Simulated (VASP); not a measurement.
Method: PBEsol GGA, VASP's PBE PAW potentials (set 64) (plane waves; VASP).

VASP input:

**INCAR**
```
ALGO = Normal
DIPOL = 0.123 0.137 0.151
EDIFF = 1E-7
ENCUT = 520
GGA = PS
ISIF = 2
ISMEAR = 0
LASPH = .True.
LCALCPOL = .True.
LCHARG = .False.
LMAXMIX = 4
LREAL = .False.
LWAVE = .False.
NELM = 100
PREC = Accurate
SIGMA = 0.01
SYSTEM = GaN
```

**KPOINTS**
```
Automatic mesh
0
Gamma
9 9 5
```

File POSCAR:
```
GaN
1
    1.5912219442    -2.7560772157     0.0000000000
    1.5912219442     2.7560772157     0.0000000000
    0.0000000000     0.0000000000     5.1801024119
Ga N
2 2
Direct
  0.6666670000   0.3333330000   0.4477300101
  0.3333330000   0.6666670000  -0.0522699899
  0.6666670000   0.3333330000   0.9292699899
  0.3333330000   0.6666670000   0.4292699899
```

POTCAR, in this order: Ga_d N (PBE.64 set). Program: vasp_std.

What VASP printed:

OSZICAR:
```
       N       E                     dE             d eps       ncg     rms          rms(c)
DAV:   1     0.281041923594E+03    0.28104E+03   -0.18652E+04  1670   0.307E+03
DAV:   2     0.738188193254E+01   -0.27366E+03   -0.26544E+03  1748   0.530E+02
DAV:   3    -0.277373273118E+02   -0.35119E+02   -0.34736E+02  1758   0.157E+02
DAV:   4    -0.293792748135E+02   -0.16419E+01   -0.16369E+01  2226   0.350E+01
DAV:   5    -0.294023414324E+02   -0.23067E-01   -0.23054E-01  1794   0.382E+00    0.109E+01
DAV:   6    -0.251686740220E+02    0.42337E+01   -0.15937E+01  3058   0.642E+01    0.315E+00
DAV:   7    -0.252629094029E+02   -0.94235E-01   -0.19665E+00  1752   0.114E+01    0.278E+00
DAV:   8    -0.252335377827E+02    0.29372E-01   -0.36400E-01  2624   0.986E+00    0.898E-01
DAV:   9    -0.252070097115E+02    0.26528E-01   -0.13579E-01  2926   0.652E+00    0.307E-01
DAV:  10    -0.252079724571E+02   -0.96275E-03   -0.72581E-03  1814   0.947E-01    0.122E-01
DAV:  11    -0.252079002960E+02    0.72161E-04   -0.11896E-03  2416   0.735E-01    0.325E-02
DAV:  12    -0.252079100540E+02   -0.97581E-05   -0.14644E-04  1804   0.108E-01    0.126E-02
DAV:  13    -0.252079089184E+02    0.11356E-05   -0.99826E-06  2724   0.646E-02    0.488E-03
DAV:  14    -0.252079088704E+02    0.47964E-07   -0.50272E-06  2396   0.185E-02    0.724E-04
DAV:  15    -0.252079088579E+02    0.12561E-07   -0.27479E-07  1822   0.509E-03
   1 F= -.25207909E+02 E0= -.25207909E+02  d E =-.256564E-23
```

**OUTCAR**
```
------------------------ aborting loop because EDIFF is reached ----------------------------------------
  FORCE on cell =-STRESS in cart. coord.  units (eV):
  Direction    XX          YY          ZZ          XY          YZ          ZX
  --------------------------------------------------------------------------------------
  Total        4.2824915      4.2824914     -0.5552568      0.0000000      0.0000000      0.0000000
  in kB      151.0137900    151.0137858    -19.5800574      0.0000000      0.0000000      0.0000000
  external PRESSURE =      94.1491728 kB  Pullay stress =       0.0000000 kB
  volume of cell :       45.43
      direct lattice vectors                 reciprocal lattice vectors
     1.591221944 -2.756077216  0.000000000     0.314223922 -0.181417268  0.000000000
     1.591221944  2.756077216  0.000000000     0.314223922  0.181417268  0.000000000
     0.000000000  0.000000000  5.180102412     0.000000000  0.000000000  0.193046376
 POSITION                                       TOTAL-FORCE (eV/Angst)
 -----------------------------------------------------------------------------------
      1.59122     -0.91869      2.31929         0.000000     -0.000000      0.499216
      1.59122      0.91869      4.90934        -0.000000      0.000000      0.499216
      1.59122     -0.91869      4.81371         0.000000     -0.000000     -0.499216
      1.59122      0.91869      2.22366         0.000000      0.000000     -0.499216
 -----------------------------------------------------------------------------------
    total drift:                               -0.000003      0.000834     -0.000405
  FREE ENERGIE OF THE ION-ELECTRON SYSTEM (eV)
  ---------------------------------------------------
  free  energy   TOTEN  =       -25.2079088579 eV

  energy  without entropy=      -25.2079088579  energy(sigma->0) =      -25.20790886

            Ionic dipole moment: p[ion]=(   -14.89384    -1.38906     7.75814 ) |e| Angst

 Total electronic dipole moment: p[elc]=(    -0.00000     0.00001    -4.24125 ) |e| Angst
```
(Selected blocks of OUTCAR.)

The compound is GaN in the wurtzite structure. It was relaxed first.
